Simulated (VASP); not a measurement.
# Cu₇Au₈: nudged elastic band

Cu₇Au₈, defect, 15 atoms in the cell. PBE, nudged elastic band; PAW potentials Au, Cu (PBE set).

Path: a Cu atom hops into a neighbouring Cu vacancy; Moving images: 3; Length of the hop (Å): 2.811.

## Input

INCAR.step1:
```
ALGO = Normal ; EDIFF = 1E-6
EDIFFG = -0.02 ; ENCUT = 300
IBRION = 2 ; ISIF = 2
ISMEAR = 1 ; KPAR = 6
LASPH = T ; LCHARG = F
LREAL = F ; LWAVE = F
NELM = 100 ; NSW = 100
POTIM = 0.5 ; PREC = Normal
SIGMA = 0.1
```

INCAR.step3:
```
ALGO = Normal ; EDIFF = 1E-6
EDIFFG = -0.05 ; ENCUT = 300
IBRION = 1 ; IMAGES = 3
ISMEAR = 1 ; KPAR = 2
LASPH = T ; LCHARG = F
LREAL = F ; LWAVE = F
NELM = 100 ; NSW = 100
POTIM = 0.3 ; PREC = Normal
SIGMA = 0.1 ; SPRING = -5
```

KPOINTS:
```
k-points
0
Gamma
  4 4 3
```

00/POSCAR:
```
Cu7Au8
1.0
    5.6214989104      0.0000000000      0.0000000000
    0.0000000000      5.6214989104      0.0000000000
    0.0000000000      0.0000000000      7.3700000000
Au Cu
8 7
Direct
    0.0023310941      0.0023310941      0.0040428234
    0.0023310941      0.0023310941      0.4959571766
    0.0023310941      0.4976689059      0.0040428234
    0.0023310941      0.4976689059      0.4959571766
    0.4976689059      0.0023310941      0.0040428234
    0.4976689059      0.0023310941      0.4959571766
    0.4976689059      0.4976689059      0.0040428234
    0.4976689059      0.4976689059      0.4959571766
    0.2500000000      0.2500000000      0.7500000000
    0.2500000000      0.7500000000      0.2500000000
    0.2500000000      0.7500000000      0.7500000000
    0.7500000000      0.2500000000      0.2500000000
    0.7500000000      0.2500000000      0.7500000000
    0.7500000000      0.7500000000      0.2500000000
    0.7500000000      0.7500000000      0.7500000000
```

01/POSCAR:
```
Cu7Au8
1.0
    5.6214989104      0.0000000000      0.0000000000
    0.0000000000      5.6214989104      0.0000000000
    0.0000000000      0.0000000000      7.3700000000
Au Cu
8 7
Direct
    0.0036872378      0.0087992001      0.0053404561
    0.0036870603      0.0087992702      0.4946593354
   -0.0034779558      0.5060038073     -0.0013027392
   -0.0034810558      0.5060023936      0.5013049982
    0.4963123946      0.0087994502      0.0053399238
    0.4963125753      0.0087995232      0.4946598707
    0.5034817909      0.5060011768     -0.0013083335
    0.5034849919      0.5059997067      0.5013107004
    0.2499990685      0.2590184192      0.7500140966
    0.2498202900      0.6340771499      0.2499461507
    0.2499991394      0.7598458663      0.7500299650
    0.7500411961      0.2590216667      0.2499996364
    0.7500054192      0.2584309258      0.7500052992
    0.7501367817      0.7599496861      0.2499995775
    0.7500088906      0.7604517577      0.7500084786
```

02/POSCAR:
```
Cu7Au8
1.0
    5.6214989104      0.0000000000      0.0000000000
    0.0000000000      5.6214989104      0.0000000000
    0.0000000000      0.0000000000      7.3700000000
Au Cu
8 7
Direct
    0.0032780804      0.0148426004      0.0050058787
    0.0032779396      0.0148424234      0.4949937317
   -0.0070656098      0.5177850881     -0.0047511253
   -0.0070720597      0.5177851755      0.5047560836
    0.4967216281      0.0148423842      0.0050052033
    0.4967217705      0.0148422060      0.4949944078
    0.5070742654      0.5177849466     -0.0047625790
    0.5070809713      0.5177850368      0.5047678113
    0.2499989558      0.2664865828      0.7500301398
    0.2497724345      0.5167722498      0.2499256103
    0.2499987023      0.7677556122      0.7500298030
    0.7501130564      0.2663212913      0.2499993904
    0.7500148404      0.2655420266      0.7500096436
    0.7501133029      0.7678934145      0.2499993979
    0.7500106240      0.7687189616      0.7500098302
```

03/POSCAR:
```
Cu7Au8
1.0
    5.6214989104      0.0000000000      0.0000000000
    0.0000000000      5.6214989104      0.0000000000
    0.0000000000      0.0000000000      7.3700000000
Au Cu
8 7
Direct
    0.0036870487      0.0242844176      0.0053392714
    0.0036864479      0.0242843491      0.4946601902
   -0.0034762373      0.5274766840     -0.0013024631
   -0.0034825360      0.5274796139      0.5013066837
    0.4963144675      0.0242825475      0.0053397978
    0.4963150714      0.0242824760      0.4946596669
    0.5034799475      0.5274795276     -0.0013046096
    0.5034863465      0.5274825136      0.5013089376
    0.2499999699      0.2735511033      0.7500301596
    0.2498100912      0.3992854031      0.2499527481
    0.2499997791      0.7743786265      0.7500092325
    0.7501355859      0.2734452901      0.2499995078
    0.7500125546      0.2729466373      0.7500058311
    0.7500675545      0.7743733423      0.2499997183
    0.7500084842      0.7749674679      0.7500081247
```

04/POSCAR:
```
Cu7Au8
1.0
    5.6214989104      0.0000000000      0.0000000000
    0.0000000000      5.6214989104      0.0000000000
    0.0000000000      0.0000000000      7.3700000000
Au Cu
8 7
Direct
    0.0023312866      0.0310020467      0.0040432221
    0.0023312866      0.0310020467      0.4959567779
    0.0023312866      0.5356646200      0.0040432221
    0.0023312866      0.5356646200      0.4959567779
    0.4976687134      0.0310020467      0.0040432221
    0.4976687134      0.0310020467      0.4959567779
    0.4976687134      0.5356646200      0.0040432221
    0.4976687134      0.5356646200      0.4959567779
    0.2500000000      0.2833333333      0.7500000000
    0.2500000000      0.2833333333      0.2500000000
    0.2500000000      0.7833333333      0.7500000000
    0.7500000000      0.2833333333      0.2500000000
    0.7500000000      0.2833333333      0.7500000000
    0.7500000000      0.7833333333      0.2500000000
    0.7500000000      0.7833333333      0.7500000000
```

POSCAR.step1:
```
Cu7Au8
1.0
    5.6214989104      0.0000000000      0.0000000000
    0.0000000000      5.6214989104      0.0000000000
    0.0000000000      0.0000000000      7.3700000000
Au Cu
8 7
Direct
    0.0000000000      0.0000000000      0.0000000000
    0.0000000000      0.0000000000      0.5000000000
    0.0000000000      0.5000000000      0.0000000000
    0.0000000000      0.5000000000      0.5000000000
    0.5000000000      0.0000000000      0.0000000000
    0.5000000000      0.0000000000      0.5000000000
    0.5000000000      0.5000000000      0.0000000000
    0.5000000000      0.5000000000      0.5000000000
    0.2500000000      0.2500000000      0.7500000000
    0.2500000000      0.7500000000      0.2500000000
    0.2500000000      0.7500000000      0.7500000000
    0.7500000000      0.2500000000      0.2500000000
    0.7500000000      0.2500000000      0.7500000000
    0.7500000000      0.7500000000      0.2500000000
    0.7500000000      0.7500000000      0.7500000000
```

POSCAR.step2:
```
Cu7Au8
1.0
    5.6214989104      0.0000000000      0.0000000000
    0.0000000000      5.6214989104      0.0000000000
    0.0000000000      0.0000000000      7.3700000000
Au Cu
8 7
Direct
    0.0000000000      0.0000000000      0.0000000000
    0.0000000000      0.0000000000      0.5000000000
    0.0000000000      0.5000000000      0.0000000000
    0.0000000000      0.5000000000      0.5000000000
    0.5000000000      0.0000000000      0.0000000000
    0.5000000000      0.0000000000      0.5000000000
    0.5000000000      0.5000000000      0.0000000000
    0.5000000000      0.5000000000      0.5000000000
    0.2500000000      0.2500000000      0.7500000000
    0.2500000000      0.2500000000      0.2500000000
    0.2500000000      0.7500000000      0.7500000000
    0.7500000000      0.2500000000      0.2500000000
    0.7500000000      0.2500000000      0.7500000000
    0.7500000000      0.7500000000      0.2500000000
    0.7500000000      0.7500000000      0.7500000000
```

Commands (each step's output is kept before the next begins):
```
cat potpaw_PBE.64/Au/POTCAR potpaw_PBE.64/Cu/POTCAR > POTCAR
cp INCAR.step1 INCAR
cp POSCAR.step1 POSCAR
mpirun -np 6 vasp_std > vasp.out
cp POSCAR.step2 POSCAR
mpirun -np 6 vasp_std > vasp.out
# 00 and 04 hold the relaxed ends; the images between are interpolated (pair-distance (IDPP))
cp INCAR.step3 INCAR
mpirun -np 6 vasp_std > vasp.out
```

## Result

- Barrier (eV): 0.749
- Barrier of the reverse step (eV): 0.749
- Energy of the second end over the first (eV): 0.000
- Top of the path (share of its length): 0.50
- Length of the path (Å): 3.46
- Steps of the band: 15
- Ionic steps, all stages: 25
- Electronic steps, all stages: 562

Energy along the relaxed band:

| Image | Distance along the path (Å) | Energy above the first end (eV) | Slope along the path (eV/Å) | Largest force across the path (eV/Å) |
|---|---|---|---|---|
| 0 | 0.000 | 0.000 | relaxed end |  |
| 1 | 0.867 | 0.237 | 0.730 | 0.032 |
| 2 | 1.731 | 0.749 | 0.006 | 0.009 |
| 3 | 2.594 | 0.238 | -0.724 | 0.033 |
| 4 | 3.461 | 0.000 | relaxed end |  |

The cell is AuCu (16 atoms) with one Cu atom missing.

The two ends have the same energy within 0.01 eV.

Limits: the cell holds 15 atoms, so the vacancy or interstitial meets its own images and the barrier isn't that of a lone defect.

VASP 6.6.1 took 1568 s on 6 cores (Intel Xeon Platinum 8259CL @ 2.50GHz (Skylake/Cascade Lake)), a shared host.
